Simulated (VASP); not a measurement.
Method: SCAN meta-GGA, VASP's PBE PAW potentials (set 64) (plane waves; VASP).

The input files of a VASP run:

**POSCAR**
```
YbSe
1
    0.0000000000     2.9095091888     2.9095091888
    2.9095091888     0.0000000000     2.9095091888
    2.9095091888     2.9095091888     0.0000000000
Yb Se
1 1
Direct
  0.5000000000   0.5000000000   0.5000000000
  0.0000000000   0.0000000000   0.0000000000
```

### KPOINTS_OPT
```
k-points along high-symmetry lines
10
Line-mode
Reciprocal
  0.000000   0.000000   0.000000 ! GAMMA
  0.500000   0.000000   0.500000 ! X

  0.500000   0.000000   0.500000 ! X
  0.625000   0.250000   0.625000 ! U

  0.375000   0.375000   0.750000 ! K
  0.000000   0.000000   0.000000 ! GAMMA

  0.000000   0.000000   0.000000 ! GAMMA
  0.500000   0.500000   0.500000 ! L

  0.500000   0.500000   0.500000 ! L
  0.500000   0.250000   0.750000 ! W

  0.500000   0.250000   0.750000 ! W
  0.500000   0.000000   0.500000 ! X
```

**KPOINTS**
```
Automatic mesh
0
Gamma
9 9 9
0 0 0
```

INCAR:
```
# general
SYSTEM  = YbSe
PREC    = Accurate
ENCUT   = 400   # plane-wave cut-off (eV)
LREAL   = .False.
LASPH   = .True.

# electronic loop
EDIFF   = 1E-7   # SCF stop (eV)
NELM    = 100
ALGO    = Normal
LMAXMIX = 6
LMIXTAU = .True.

# smearing
ISMEAR  = -5   # tetrahedra, Bloechl

# functional
METAGGA = SCAN

# ions
ISIF    = 2   # forces and stress, cell fixed

# output
LWAVE   = .False.
LCHARG  = .False.
LORBIT  = 11
NEDOS   = 601
```

POTCAR, in this order: Yb_2 Se (PBE.64 set). Program: vasp_std.

Output

**OSZICAR**
```
       N       E                     dE             d eps       ncg     rms          rms(c)
DAV:   1    -0.320461654441E+02   -0.32046E+02   -0.57196E+03   770   0.986E+02
DAV:   2    -0.743832995594E+02   -0.42337E+02   -0.40579E+02   979   0.183E+02
DAV:   3    -0.761016233953E+02   -0.17183E+01   -0.17117E+01   980   0.280E+01
DAV:   4    -0.761135929570E+02   -0.11970E-01   -0.11966E-01   955   0.257E+00
DAV:   5    -0.761136882046E+02   -0.95248E-04   -0.95244E-04  1006   0.231E-01    0.152E+01
DAV:   6    -0.751485294113E+02    0.96516E+00   -0.14166E+00   896   0.114E+01    0.917E+00
DAV:   7    -0.753239411178E+02   -0.17541E+00   -0.25670E-01   815   0.545E+00    0.166E+00
DAV:   8    -0.753856286159E+02   -0.61687E-01   -0.24771E-01   848   0.515E+00    0.653E-01
DAV:   9    -0.752704964282E+02    0.11513E+00   -0.12083E-01   800   0.308E+00    0.479E-01
DAV:  10    -0.753996210537E+02   -0.12912E+00   -0.59445E-02   788   0.228E+00    0.162E-01
DAV:  11    -0.753994012738E+02    0.21978E-03   -0.36022E-03   872   0.511E-01    0.230E-01
DAV:  12    -0.753992774721E+02    0.12380E-03   -0.23187E-03   815   0.520E-01    0.158E-01
DAV:  13    -0.753992454427E+02    0.32029E-04   -0.40219E-03   791   0.745E-01    0.160E-01
DAV:  14    -0.754009571518E+02   -0.17117E-02   -0.75611E-04   791   0.307E-01    0.110E-01
DAV:  15    -0.754009894019E+02   -0.32250E-04   -0.10941E-04   893   0.104E-01    0.577E-02
DAV:  16    -0.754007969799E+02    0.19242E-03   -0.58644E-05   854   0.847E-02    0.237E-02
DAV:  17    -0.754009224856E+02   -0.12551E-03   -0.50686E-05   794   0.949E-02    0.189E-02
DAV:  18    -0.754009153526E+02    0.71330E-05   -0.11181E-05   815   0.429E-02    0.117E-02
DAV:  19    -0.754009347772E+02   -0.19425E-04   -0.20568E-06   911   0.160E-02    0.596E-03
DAV:  20    -0.754009309630E+02    0.38141E-05   -0.68918E-07   869   0.616E-03    0.129E-03
DAV:  21    -0.754009334154E+02   -0.24524E-05   -0.70240E-08   852   0.325E-03    0.491E-04
DAV:  22    -0.754009340168E+02   -0.60141E-06   -0.20130E-08   525   0.192E-03    0.221E-04
DAV:  23    -0.754009348601E+02   -0.84328E-06   -0.30167E-09   448   0.655E-04    0.991E-05
DAV:  24    -0.754009347528E+02    0.10736E-06   -0.57972E-10   433   0.249E-04    0.460E-05
DAV:  25    -0.754009348230E+02   -0.70223E-07   -0.14257E-10   430   0.130E-04
   1 F= -.75400935E+02 E0= -.75400935E+02  d E =0.000000E+00
       N       E                     dE             ncg
       N       E                     dE             ncg
```

OUTCAR:
```
------------------------ aborting loop because EDIFF is reached ----------------------------------------
  FORCE on cell =-STRESS in cart. coord.  units (eV):
  Direction    XX          YY          ZZ          XY          YZ          ZX
  --------------------------------------------------------------------------------------
  Total       -0.0018744     -0.0018744     -0.0018744     -0.0000000     -0.0000000     -0.0000000
  in kB       -0.0609650     -0.0609650     -0.0609650     -0.0000000     -0.0000000     -0.0000000
  external PRESSURE =      -0.0609650 kB  Pullay stress =       0.0000000 kB
  volume of cell :       49.26
      direct lattice vectors                 reciprocal lattice vectors
     0.000000000  2.909509189  2.909509189    -0.171850291  0.171850291  0.171850291
     2.909509189  0.000000000  2.909509189     0.171850291 -0.171850291  0.171850291
     2.909509189  2.909509189  0.000000000     0.171850291  0.171850291 -0.171850291
 POSITION                                       TOTAL-FORCE (eV/Angst)
 -----------------------------------------------------------------------------------
      2.90951      2.90951      2.90951         0.000000      0.000000      0.000000
      0.00000      0.00000      0.00000        -0.000000     -0.000000     -0.000000
 -----------------------------------------------------------------------------------
    total drift:                                0.000000      0.000000      0.000000
  FREE ENERGIE OF THE ION-ELECTRON SYSTEM (eV)
  ---------------------------------------------------
  free  energy   TOTEN  =       -75.4009348230 eV

  energy  without entropy=      -75.4009348230  energy(sigma->0) =      -75.40093482

 total charge

# of ion       s       p       d       tot
------------------------------------------
    1        0.272   6.523   0.610   7.405
    2        1.428   2.567   0.006   4.001
--------------------------------------------------
tot          1.700   9.089   0.617  11.406
```
(Selected blocks of OUTCAR.)

The 4f electrons are frozen in the core of the lanthanide potential, so 4f levels, which can set the real gap, are missing. No magnetism is lost, since the 4f shell of divalent Yb is full.

The structure comes from a measured YbSe entry (Fm-3m) of the Crystallography Open Database, whose conditions weren't checked. It was relaxed first, which changed the volume by -6 %.
